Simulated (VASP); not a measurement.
A convergence study with VASP on CeO2 (fluorite): one setting is varied, all else stays as given below, so the limit is that of these other settings. The cell's lengths are 1 % over those of the tabulated start and one atom is moved, so it is off equilibrium.

```yaml
crystal:
  lattice:
    - [0.00000, 2.73205, 2.73205]
    - [2.73205, 0.00000, 2.73205]
    - [2.73205, 2.73205, 0.00000]
  atoms:
    - { symbol: Ce, position: [0.00000, 0.00000, 0.00000] }
    - { symbol: O, position: [0.25000, 0.25000, 0.25000] }
    - { symbol: O, position: [0.73891, 0.76109, 0.76109] }
```

These are PBE GGA, VASP's PBE PAW potentials (set 64) (plane waves; VASP 6.6.1) values and carry that method's errors. The tightest run used: 1000 eV cut-off, 8×8×8 Γ-centred mesh, Gaussian smearing of 0.050 eV, potentials Ce O.

Gaps are read on the run's mesh, which can miss a band edge.

**Question.** The settings run are ENCUT = 250; ENCUT = 300; ENCUT = 350; ENCUT = 400; ENCUT = 450; ENCUT = 500; ENCUT = 550; ENCUT = 600; ENCUT = 650; ENCUT = 700; ENCUT = 750; ENCUT = 800; ENCUT = 850; ENCUT = 1000. From which on does the energy per atom stay within 0.005 eV/atom of the tightest run?

**Answer.** From ENCUT = 450 on: it is off by 0.0014 there and by no more than 0.005 in any finer run, while ENCUT = 400 is off by 0.0129.
| setting | E (eV/atom) | pressure (GPa) | largest force (eV/Å) | gap on the mesh (eV) | plane waves | difference judged (eV/atom) |
|---|---|---|---|---|---|---|
| ENCUT = 250 | -8.9516 | -83.51 | 0.406 | 1.899 | 380 | 0.2102 |
| ENCUT = 300 | -8.8291 | -36.80 | 0.361 | 1.869 | 531 | 0.0877 |
| ENCUT = 350 | -8.7696 | -14.75 | 0.400 | 1.851 | 620 | 0.0281 |
| ENCUT = 400 | -8.7543 | -4.78 | 0.414 | 1.850 | 754 | 0.0129 |
| ENCUT = 450 | -8.7428 | -1.13 | 0.409 | 1.846 | 905 | 0.0014 |
| ENCUT = 500 | -8.7393 | -0.02 | 0.407 | 1.845 | 1056 | 0.0021 |
| ENCUT = 550 | -8.7395 | 0.16 | 0.407 | 1.844 | 1243 | 0.0019 |
| ENCUT = 600 | -8.7409 | 0.06 | 0.407 | 1.845 | 1380 | 0.0005 |
| ENCUT = 650 | -8.7419 | -0.02 | 0.407 | 1.845 | 1572 | 0.0005 |
| ENCUT = 700 | -8.7427 | -0.03 | 0.407 | 1.845 | 1732 | 0.0013 |
| ENCUT = 750 | -8.7425 | 0.06 | 0.407 | 1.845 | 1924 | 0.0010 |
| ENCUT = 800 | -8.7422 | 0.16 | 0.407 | 1.845 | 2120 | 0.0007 |
| ENCUT = 850 | -8.7418 | 0.24 | 0.407 | 1.845 | 2313 | 0.0003 |
| ENCUT = 1000 | -8.7414 | 0.28 | 0.407 | 1.845 | 2954 | 0.0000 |

Left out are rungs that failed or repeat a setting and relaxations that didn't move; long series are thinned to 24 rows.

The compound is CeO2 in the fluorite structure. The cell was not relaxed at this level, it is distorted from the ideal structure. The run is not spin-polarised, so no magnetic state was tried.
